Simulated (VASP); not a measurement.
# PW (C2/c) in VASP: single point with PBE

Aim: the single point of PW with PBE.

All numbers are computed with VASP 6.6.1; they aren't measurements. Logs are shortened: lines on timing, memory, paths and dates and some standing lists are left out, and cuts for length are marked.

## (1) The cell of the first run

Symmetry: C2/c, No. 15, monoclinic system. Conventional cell: a = 3.231 Å, b = 5.597 Å, c = 6.470 Å, α = 90.00°, β = 90.57°, γ = 90.00°. Within 3.3 Å of W (site symmetry -1) lie 6 P at 2.46 to 2.48 Å and 8 W at 3.23 to 3.24 Å. Within 3.3 Å of P (site symmetry 2) lie 6 W at 2.46 to 2.48 Å and 6 P at 3.23 Å.

## (2) Single point, PBE

File INCAR:

```
SYSTEM = PW
PREC     = Accurate       ! precision mode
ENCUT    = 500            ! plane-wave cutoff, eV
EDIFF    = 1E-6           ! SCF threshold, eV
ISMEAR   = 0              ! smearing method
SIGMA    = 0.05           ! smearing width, eV
LREAL    = .False.        ! projectors in reciprocal space
LASPH    = .True.         ! aspherical terms in the spheres
NELM     = 120            ! most SCF steps
ALGO     = Normal         ! electronic algorithm
ISIF     = 2              ! what is computed and relaxed
LWAVE    = .False.        ! write WAVECAR
LCHARG   = .False.        ! write CHGCAR
GGA      = PE             ! functional
NBANDS   = 27             ! bands
GGA_COMPAT= .False.
```

File KPOINTS:

```
Automatic mesh
0
Gamma
  10 10 8
  0 0 0
```

File POSCAR:

```
PW
1.0
    3.2312925025      0.0000000000     -0.0161564625
   -1.6156462512      2.7983813942      0.0080782313
   -0.0323502005      0.0000000000      6.4700401009
W P
2 2
Direct
    0.0000000000      0.0000000000      0.0000000000
    0.0000000000      0.0000000000      0.5000000000
    0.3333333333      0.6666666667      0.2500000000
    0.6666666667      0.3333333333      0.7500000000
```

Potentials or basis: VASP PAW PBE potentials, release 64 (W_sv, P).

The run is started by

```console
$ cat potpaw_PBE.64/W_sv/POTCAR potpaw_PBE.64/P/POTCAR > POTCAR
$ mpirun -np 1 vasp_std > vasp.out
```

OUTCAR:

```text
SYSTEM = PW
   PREC = Accurate
   ENCUT = 500
   EDIFF = 1E-6
   ISMEAR = 0
   LREAL = .False.
   LASPH = .True.
   NELM = 120
   ISIF = 2
   GGA = PE

 ion  position               nearest neighbor table
   1  0.000  0.000  0.000-   3 2.46   4 2.46   3 2.47   4 2.47   4 2.48   3 2.48   2 3.24   2 3.24

   2  0.000  0.000  0.500-   4 2.46   3 2.46   4 2.47   3 2.47   3 2.48   4 2.48   1 3.24   1 3.24

   3  0.333  0.667  0.250-   1 2.46   2 2.46   2 2.47   1 2.47   2 2.48   1 2.48
   4  0.667  0.333  0.750-   1 2.46   2 2.46   2 2.47   1 2.47   2 2.48   1 2.48

  LATTYP: Found a base centered monoclinic cell.
 ALAT       =     3.2313328934
 B/A-ratio  =     1.7320291573
 C/A-ratio  =     2.0023071560
 COS(beta)  =    -0.0099997500

  Lattice vectors:

 A1 = (   1.6156462512,  -2.7983813942,  -0.0080782313)
 A2 = (   1.6156462513,   2.7983813942,  -0.0080782312)
 A3 = (  -0.0323502005,   0.0000000000,   6.4700401009)

Analysis of symmetry for initial positions (statically):
=====================================================================
 Subroutine PRICEL returns:
 Original cell was already a primitive cell.

 Routine SETGRP: Setting up the symmetry group for a
 base centered monoclinic supercell.

 Subroutine GETGRP returns: Found  4 space group operations
 (whereof  2 operations were pure point group operations)
 out of a pool of  4 trial point group operations.

The static configuration has the point symmetry S_2 .
 The point group associated with its full space group is C_2h.

Analysis of symmetry for dynamics (positions and initial velocities):
=====================================================================
 Subroutine PRICEL returns:
 Original cell was already a primitive cell.

 Routine SETGRP: Setting up the symmetry group for a
 base centered monoclinic supercell.

 Subroutine GETGRP returns: Found  4 space group operations
 (whereof  2 operations were pure point group operations)
 out of a pool of  4 trial point group operations.

The dynamic configuration has the point symmetry S_2 .
 The point group associated with its full space group is C_2h.

 Subroutine INISYM returns: Found  4 space group operations
 (whereof  2 operations are pure point group operations),
 and found     1 'primitive' translations

----------------------------------------------------------------------------------------

                                     Primitive cell

  volume of cell :      58.5032

  direct lattice vectors                    reciprocal lattice vectors
[... 91 lines left out ...]
   EDIFF  = 0.1E-05   stopping-criterion for ELM
   LREAL  =      F    real-space projection
   EDIFFG = 0.1E-04   stopping-criterion for IOM
   NSW    =      0    number of steps for IOM
   IBRION =     -1    ionic relax: 0-MD 1-quasi-New 2-CG
   NFREE  =      0    steps in history (QN), initial steepest desc. (CG)
   ISIF   =      2    stress and relaxation
   ISYM   =      2    0-nonsym 1-usesym 2-fastsym
   POTIM  = 0.5000    time-step for ionic-motion
   TEBEG  =    0.0;   TEEND  =   0.0 temperature during run
   PSTRESS=    0.0 pullay stress
   NELECT =      38.0000    total number of electrons
   NUPDOWN=      -1.0000    fix difference up-down
   EMIN   =  10.00;   EMAX   =-10.00  energy-range for DOS
   EFERMI =   0.00;   METHOD = LEGACY
   ISMEAR =     0;   SIGMA  =   0.05  broadening in eV -4-tet -1-fermi 0-gaus
   EFERMI_NEDOS =   21; number of points for ismear=-14 and -15
   IALGO  =     38    algorithm
   IMIX   =      4    mixing-type and parameters
     AMIX     =   0.40;   BMIX     =  1.00
     AMIX_MAG =   1.60;   BMIX_MAG =  1.00
  volume/ion in A,a.u.               =      14.63        98.70
  Fermi-wavevector in a.u.,A,eV,Ry     =   1.417782  2.679220 27.349167  2.010107
  Thomas-Fermi vector in A             =   2.538977
   LORBIT       =      0    0 simple, 1 ext, 2 COOP (PROOUT), +10 PAW based schemes
   GGA     = PE    functional components
   LHFCALC =     F    Hartree Fock is set to
   AEXX    =    0.0000 exact exchange contribution
   IVDW    =     0    specifies the selected vdW correction
   LEPSILON=     F    determine dielectric tensor
   LRPA    =     F    only Hartree local field effects (RPA)
 non-spin polarized calculation
 Gauss-broadening in eV      SIGMA  =   0.05
  energy-cutoff  :      500.00
  volume of cell :       58.50
 maximum number of plane-waves:      1505
   NGX = 11   NGY = 11   NGZ = 23

 number of electron      38.0000003 magnetization

 Free energy of the ion-electron system (eV)
  ---------------------------------------------------
  ext. energy  EPLUGINS =         0.00000000
  ---------------------------------------------------
  free energy    TOTEN  =       -38.01550995 eV

  energy without entropy =      -38.01425721  energy(sigma->0) =      -38.01488358

 E-fermi :  11.5143     XC(G=0): -12.6887

 val. band max:       11.5073774183   @ k =   0.2000   0.3000   0.3750
 cond. band min:      11.5192696161   @ k =   0.3000   0.2000   0.3750
 fundamental gap:      0.0118921977
 Fermi energy:        11.5142921015

 k-point     1 :       0.0000    0.0000    0.0000
  band No.  band energies     occupation
      1     -63.0663      2.00000
      2     -63.0592      2.00000
      3     -27.5508      2.00000
      4     -27.3286      2.00000
      5     -27.1867      2.00000
      6     -27.1866      2.00000
[... 709 lines left out ...]
     26      17.1655      0.00000
     27      17.5524      0.00000

 [... further k-points ...]

------------------------ aborting loop because EDIFF is reached ----------------------------------------

  FORCE on cell =-STRESS in cart. coord.  units (eV):
  Direction    XX          YY          ZZ          XY          YZ          ZX
  --------------------------------------------------------------------------------------
  -------------------------------------------------------------------------------------
  Total        0.0504878      0.0362659      0.0833148      0.0000000      0.0000000      0.8394542
  in kB        1.3826682      0.9931850      2.2816742      0.0000000      0.0000000     22.9894348
  external PRESSURE =       1.5525091 kB  Pullay stress =       0.0000000 kB

 VOLUME and BASIS-vectors are now :
 -----------------------------------------------------------------------------
  energy-cutoff  :      500.00
  volume of cell :       58.50
      direct lattice vectors                 reciprocal lattice vectors
     3.231292503  0.000000000 -0.016156462     0.309481423  0.178674716  0.001547407
    -1.615646251  2.798381394  0.008078231     0.000000000  0.357349431  0.000000000
    -0.032350201  0.000000000  6.470040101     0.000772812 -0.000000000  0.154562412

 POSITION                                       TOTAL-FORCE (eV/Angst)
 -----------------------------------------------------------------------------------
      0.00000      0.00000      0.00000         0.000000      0.000000     -0.000000
     -0.01618      0.00000      3.23502         0.000000      0.000000     -0.000000
     -0.00809      1.86559      1.61751        -0.000000     -0.003064     -0.000000
      1.59138      0.93279      4.84445         0.000000      0.003064      0.000000
 -----------------------------------------------------------------------------------
    total drift:                               -0.000000      0.000000      0.000000

  FREE ENERGIE OF THE ION-ELECTRON SYSTEM (eV)
  ---------------------------------------------------
  free  energy   TOTEN  =       -38.0155099463 eV

  energy  without entropy=      -38.0142572102  energy(sigma->0) =      -38.01488358
```

OSZICAR:

```text
N       E                     dE             d eps       ncg     rms          rms(c)
DAV:   1     0.350588870319E+03    0.35059E+03   -0.19764E+04 12346   0.146E+03
DAV:   2    -0.227395582394E+02   -0.37333E+03   -0.36401E+03 13392   0.430E+02
DAV:   3    -0.397127149593E+02   -0.16973E+02   -0.16573E+02 15464   0.856E+01
DAV:   4    -0.399942525694E+02   -0.28154E+00   -0.27968E+00 14478   0.108E+01
DAV:   5    -0.399979874275E+02   -0.37349E-02   -0.37333E-02 14834   0.137E+00    0.339E+01
DAV:   6    -0.381012288077E+02    0.18968E+01   -0.72124E+00 14247   0.168E+01    0.117E+01
DAV:   7    -0.380327048547E+02    0.68524E-01   -0.22615E-01 14124   0.285E+00    0.498E+00
DAV:   8    -0.380157164161E+02    0.16988E-01   -0.33647E-02 14224   0.100E+00    0.430E-01
DAV:   9    -0.380154911979E+02    0.22522E-03   -0.15529E-03 14301   0.213E-01    0.201E-01
DAV:  10    -0.380155201078E+02   -0.28910E-04   -0.34712E-04 13944   0.154E-01    0.686E-02
DAV:  11    -0.380155101060E+02    0.10002E-04   -0.16754E-05 14035   0.298E-02    0.119E-02
DAV:  12    -0.380155099463E+02    0.15974E-06   -0.17033E-06  9848   0.981E-03
   1 F= -.38015510E+02 E0= -.38014884E+02  d E =-.125274E-02
```

stdout:

```text
POSCAR found type information on POSCAR W P
 POSCAR found :  2 types and       4 ions
 scaLAPACK will be used
 LDA part: xc-table for (Slater+PW92), standard interpolation
 POSCAR, INCAR and KPOINTS ok, starting setup
 FFT: planning ... GRIDC
 FFT: planning ... GRID_SOFT
 FFT: planning ... GRID
 WAVECAR not read
 entering main loop
```

Run time: 5.5 min. Hardware: 1 thread of Oxide Virtual Turin-like, shared host; peak memory 0.35 GiB.

What came out:

| Item | Value |
| --- | --- |
| Free energy | -38.0155 eV |
| Pressure | 0.2 GPa |
| Largest force | 0.003 eV/Å |
| Band gap on the k mesh | zero (bands 19 and 20 overlap by 2.89 eV) |

Forces in eV/Å, atoms in the order of the input:
```
W    0.000  0.000  0.000
W    0.000  0.000  0.000
P    0.000 -0.003  0.000
P    0.000  0.003  0.000
```

Stress tensor (GPa, compression positive):
```
0.14 0.00 2.30
0.00 0.10 0.00
2.30 0.00 0.23
```

Levels at points of the mesh, in eV from the Fermi level:
| k point | band 15 | band 16 | band 17 | band 18 | band 19 | band 20 | band 21 | band 22 | band 23 | band 24 |
| --- | --- | --- | --- | --- | --- | --- | --- | --- | --- | --- |
| (0.00, 0.00, 0.00) | -2.06 | -2.06 | -2.04 | -1.59 | -1.59 | 0.47 | 0.47 | 0.62 | 0.62 | 1.32 |
| (0.50, 0.00, 0.00) | -4.40 | -4.01 | -2.92 | -1.56 | -0.58 | 1.71 | 1.99 | 2.08 | 2.51 | 3.67 |
| (0.00, 0.50, 0.00) | -4.40 | -4.02 | -2.92 | -1.56 | -0.58 | 1.71 | 1.99 | 2.08 | 2.51 | 3.67 |
| (0.00, 0.00, 0.50) | -3.45 | -3.45 | -1.00 | -1.00 | -0.88 | -0.88 | -0.83 | -0.83 | 3.47 | 3.47 |
| (0.50, 0.00, 0.50) | -3.92 | -3.87 | -3.07 | -3.02 | 1.71 | 1.76 | 1.83 | 1.84 | 2.89 | 2.89 |
| (0.00, 0.50, 0.50) | -3.89 | -3.89 | -3.04 | -3.04 | 1.73 | 1.73 | 1.83 | 1.83 | 2.89 | 2.89 |

Caveat: spin-orbit coupling is left out, which moves the levels of the heavy elements.
